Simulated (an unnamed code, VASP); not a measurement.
One structure in several programs: I (P1, 4 atoms in the cell)

Self-consistent single point, at a second geometry (atoms moved at random). First geometry:

```yaml
crystal:
  lattice:
    - [2.39500, -3.63500, 0.00000]
    - [2.39500, 3.63500, 0.00000]
    - [0.00000, 0.00000, 9.79000]
  atoms:
    - { symbol: I, position: [0.84600, 0.84600, 0.88300] }
    - { symbol: I, position: [0.65400, 0.65400, 0.38300] }
    - { symbol: I, position: [0.34600, 0.34600, 0.61700] }
    - { symbol: I, position: [0.15400, 0.15400, 0.11700] }
```

Second geometry:
```
I
1.0
    2.39500    -3.63500     0.00000
    2.39500     3.63500     0.00000
    0.00000     0.00000     9.79000
I
4
Direct
  0.84541   0.85396   0.87791
  0.65387   0.65262   0.38405
  0.34047   0.33789   0.62164
  0.16025   0.15552   0.11639
```

Shared settings, as the unnamed code writes them: kpoints.mp_grid.grid = 3 3 2; scf.occupations.method = fermi_dirac; scf.occupations.width = 0.02 eV. Potentials and cutoffs stand in the table.

```csv
code,model,ΔF from the first geometry (meV/atom),pressure (GPa),largest force (eV/Å),gap on the mesh (eV),cutoff
VASP,"PBE, VASP's PBE PAW potentials (set 64)",-6.2,0.50,0.257,1.188,300 eV
unnamed code,"PBE, default PAW files",-6.6,0.52,0.273,1.180,default
```

Size of the force on each atom (eV/Å): Sizes of forces hide their directions.

```
code       I1     I2     I3     I4
------  -----  -----  -----  -----
VASP    0.182  0.206  0.140  0.257
unnamed  0.197  0.220  0.155  0.273
```

Gaps are read on the mesh.

On the unnamed code's run: spin-orbit coupling is off.

The spread over the programs that give each value: ΔF from the first geometry within 0.4 meV/atom; pressure within 0.02 GPa; largest force within 0.016 eV/Å; gap on the mesh within 0.008 eV.

The unnamed code's pressure is given at a fixed set of plane waves, as the other plane-wave codes print theirs.

VASP's run is marked for a possible Pulay error in its stress at this cutoff; no cutoff test was made.

The starting cell has typed, rounded lattice constants, without a prior relaxation at this level. For this run, on top of that: atoms moved at random.

Left out of this page: Quantum ESPRESSO, GPAW, CP2K, Elk, FLEUR and SIESTA (not drawn, or without a comparable value); ABINIT (with a known weakness of the program).

Keys are those of the unnamed code.
